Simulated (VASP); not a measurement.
Method: LDA (Ceperley-Alder, Perdew-Zunger), VASP's LDA PAW potentials (set 64) (plane waves; VASP).

The input files of a VASP run:

File KPOINTS:
```
Automatic mesh
0
gamma
 17 17 17
0 0 0
```

**POSCAR**
```
Li
1.0
 -1.4868510394   1.4868510394   1.4868510394
  1.4868510394  -1.4868510394   1.4868510394
  1.4868510394   1.4868510394  -1.4868510394
Li
1
Direct
  0.0000000000   0.0000000000   0.0000000000
```

**INCAR**
```
ALGO = Normal
EDIFF = 1E-6
EDIFFG = -0.02
ENCUT = 620
IBRION = 2
ISIF = 3
ISMEAR = 1
LASPH = .TRUE.
LCHARG = .FALSE.
LREAL = .FALSE.
LWAVE = .FALSE.
NELM = 100
NSW = 40
PREC = Accurate
PSTRESS = 100
SIGMA = 0.1
SYSTEM = Li
```

POTCAR, in this order: Li_sv (LDA.64 set). Program: vasp_std.

### Question
Predict the energy per atom (σ→0, without the PV term), band gap (on the k-mesh).

### Answer

energy per atom (σ→0): -1.898 eV/atom
band gap (on the k-mesh): none (metal, semimetal or under 0.01 eV)

OSZICAR:
```
...
DAV:   4    -0.189309316266E+01   -0.21865E-02   -0.21861E-02  2210   0.125E+00
DAV:   5    -0.189310166590E+01   -0.85032E-05   -0.85034E-05  2020   0.755E-02    0.465E-01
DAV:   6    -0.189585151771E+01   -0.27499E-02   -0.97696E-04  2220   0.212E-01    0.306E-01
DAV:   7    -0.189781825672E+01   -0.19667E-02   -0.25792E-03  2405   0.345E-01    0.362E-02
DAV:   8    -0.189780330245E+01    0.14954E-04   -0.30257E-05  2250   0.743E-02    0.101E-03
DAV:   9    -0.189780449688E+01   -0.11944E-05   -0.10938E-05  1905   0.354E-02    0.274E-03
DAV:  10    -0.189780454563E+01   -0.48755E-07   -0.62600E-08   920   0.286E-03
   1 F= -.10771662E+01 E0= -.10771692E+01  d E =-.107717E+01
```

The compound is Li in the bcc structure. It was relaxed first under an external pressure of 10 GPa. With PSTRESS set, F and E0 in the last line of OSZICAR include the PV term, so they are enthalpies.
